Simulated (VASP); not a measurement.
These are rev-vdW-DF2, VASP's PBE PAW potentials (set 64) (plane waves; VASP) values and carry that method's errors.

Input for VASP

File POSCAR:
```
CdSe
1
    0.0000000000     3.0787103551     3.0787103551
    3.0787103551     0.0000000000     3.0787103551
    3.0787103551     3.0787103551     0.0000000000
Cd Se
1 1
Direct
  0.0000000000   0.0000000000   0.0000000000
  0.2500000000   0.2500000000   0.2500000000
```

KPOINTS:
```
Automatic mesh
0
Gamma
8 8 8
0 0 0
```

### INCAR
```
LCHARG=.TRUE.
PARAM2=0.7114
ENCUT=520   # plane-wave cut-off (eV)
LASPH=.TRUE.
LWAVE=.FALSE.
AGGAC=0.0
SYSTEM=CdSe
NEDOS=601   # DOS grid
PARAM1=0.1234568
ISIF=2
GGA=MK
ALGO=Normal   # blocked Davidson
LUSE_VDW=.TRUE.
LORBIT=11
PREC=Accurate
LMAXMIX=4   # l cut-off of mixed one-centre charges
ZAB_VDW=-1.8867
LREAL=.FALSE.   # projection in real space or not
ISMEAR=-5
EDIFF=1E-7
NELM=100   # most electronic steps
```

POTCAR, in this order: Cd Se (PBE.64 set). Program: vasp_std.

What VASP printed:

### OSZICAR
```
       N       E                     dE             d eps       ncg     rms          rms(c)
DAV:   1     0.113629790204E+03    0.11363E+03   -0.86735E+03   754   0.122E+03
DAV:   2     0.312026337166E+01   -0.11051E+03   -0.10636E+03   879   0.292E+02
DAV:   3    -0.151483442028E+01   -0.46351E+01   -0.46229E+01   869   0.619E+01
DAV:   4    -0.153903373485E+01   -0.24199E-01   -0.24196E-01   854   0.448E+00
DAV:   5    -0.153918604196E+01   -0.15231E-03   -0.15231E-03   844   0.319E-01    0.577E+00
DAV:   6    -0.116948024660E+01    0.36971E+00   -0.72018E-01   980   0.110E+01    0.457E+00
DAV:   7    -0.115016057591E+01    0.19320E-01   -0.14942E-01   794   0.296E+00    0.207E+00
DAV:   8    -0.114992954424E+01    0.23103E-03   -0.12879E-02   799   0.169E+00    0.223E-01
DAV:   9    -0.114984944238E+01    0.80102E-04   -0.18022E-03   859   0.633E-01    0.457E-02
DAV:  10    -0.114986534160E+01   -0.15899E-04   -0.19006E-04   794   0.205E-01    0.405E-02
DAV:  11    -0.114988016701E+01   -0.14825E-04   -0.35206E-05   774   0.591E-02    0.132E-02
DAV:  12    -0.114987908857E+01    0.10784E-05   -0.67843E-06   830   0.371E-02    0.419E-03
DAV:  13    -0.114987897523E+01    0.11333E-06   -0.67144E-07   779   0.809E-03    0.299E-03
DAV:  14    -0.114987900299E+01   -0.27757E-07   -0.70043E-08   527   0.215E-03
   1 F= -.11498790E+01 E0= -.11498790E+01  d E =0.000000E+00
```

**OUTCAR**
```
------------------------ aborting loop because EDIFF is reached ----------------------------------------
  FORCE on cell =-STRESS in cart. coord.  units (eV):
  Direction    XX          YY          ZZ          XY          YZ          ZX
  --------------------------------------------------------------------------------------
  Total        0.0033606      0.0033606      0.0033606     -0.0000000      0.0000000     -0.0000000
  in kB        0.0922561      0.0922561      0.0922561     -0.0000000      0.0000000     -0.0000000
  external PRESSURE =       0.0922561 kB  Pullay stress =       0.0000000 kB
  volume of cell :       58.36
      direct lattice vectors                 reciprocal lattice vectors
     0.000000000  3.078710355  3.078710355    -0.162405664  0.162405664  0.162405664
     3.078710355  0.000000000  3.078710355     0.162405664 -0.162405664  0.162405664
     3.078710355  3.078710355  0.000000000     0.162405664  0.162405664 -0.162405664
  FREE ENERGIE OF THE ION-ELECTRON SYSTEM (eV)
  ---------------------------------------------------
  free  energy   TOTEN  =        -1.1498790030 eV

  energy  without entropy=       -1.1498790030  energy(sigma->0) =       -1.14987900

 total charge

# of ion       s       p       d       tot
------------------------------------------
    1        0.445   0.296   9.551  10.292
    2        1.452   2.365   0.020   3.837
--------------------------------------------------
tot          1.897   2.661   9.571  14.128
```
(Selected blocks of OUTCAR.)

The compound is CdSe in the zinc blende structure, whereas wurtzite is the usual form. It was relaxed first, which changed the volume by +5 %.
